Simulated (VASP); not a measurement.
An input for the unnamed code (written as the equivalent of a VASP run, and not itself run):

Unnamed-code input:
```yaml
crystal:
  lattice:
    - [1.8359461, -3.1799521, 0.0000000]
    - [1.8359461, 3.1799521, 0.0000000]
    - [0.0000000, 0.0000000, 6.2185828]
  atoms:
    - { symbol: Sn, position: [0.0000000, 0.0000000, 0.0000000] }
    - { symbol: S, position: [0.3333330, 0.6666670, 0.2350064] }
    - { symbol: S, position: [0.6666670, 0.3333330, 0.7649936] }
kpoints:
  mp_grid: { grid: [6, 6, 4] }
hamiltonian:
  xc: r2scan
  pseudopotentials: { kind: paw }
scf:
  occupations: { method: gaussian, width: 0.05 }
  max_iter: 100
relax:
  max_steps: 60
  f_tol: 0.02
  cell: {}
output: { forces: true, stress: true, eigenvalues: true }
```

Task: Write the VASP files for the same calculation (r2SCAN).

Result: Several could match; the one computed here: 
### KPOINTS
```
Automatic mesh
0
gamma
 6 6 4
0 0 0
```

File POSCAR:
```
SnS2
1.0
  1.8359460547  -3.1799521276   0.0000000000
  1.8359460547   3.1799521276   0.0000000000
  0.0000000000   0.0000000000   6.2185828090
Sn S
1 2
Cart
  0.0000000000   0.0000000000   0.0000000000
  1.8359460547   1.0599861625   1.4614068871
  1.8359460547  -1.0599861625   4.7571759219
```

### INCAR
```
EDIFFG  =  -0.02   ! ionic stop
LCHARG  =  .FALSE.
LWAVE  =  .FALSE.
SYSTEM  =  SnS2
NSW  =  60
EDIFF  =  1E-6
ALGO  =  Normal
ISMEAR  =  0   ! Gaussian
PREC  =  Accurate
NELM  =  100
SIGMA  =  0.05   ! width (eV)
ENCUT  =  400
LMAXMIX  =  4   ! l cut-off of mixed one-centre charges
IBRION  =  2
LASPH  =  .TRUE.   ! aspherical one-centre terms
LMIXTAU  =  .TRUE.
METAGGA  =  R2SCAN
ISIF  =  3
LREAL  =  .FALSE.   ! projection in real space or not
```

POTCAR, in this order: Sn_d S (PBE.64 set). Program: vasp_std.

Limits of the translation: each code has its own PAW files, so the cut-off isn't converted (ENCUT is set for VASP's; basis.ecutwfc is left out, and the unnamed code then takes the one that its files recommend); the unnamed code stops its SCF on the density residual and VASP on the energy change (EDIFF).

The compound is SnS2 in the 1T layered structure. It was relaxed first, which changed the volume by +7 %. The start is the result of an earlier pass.
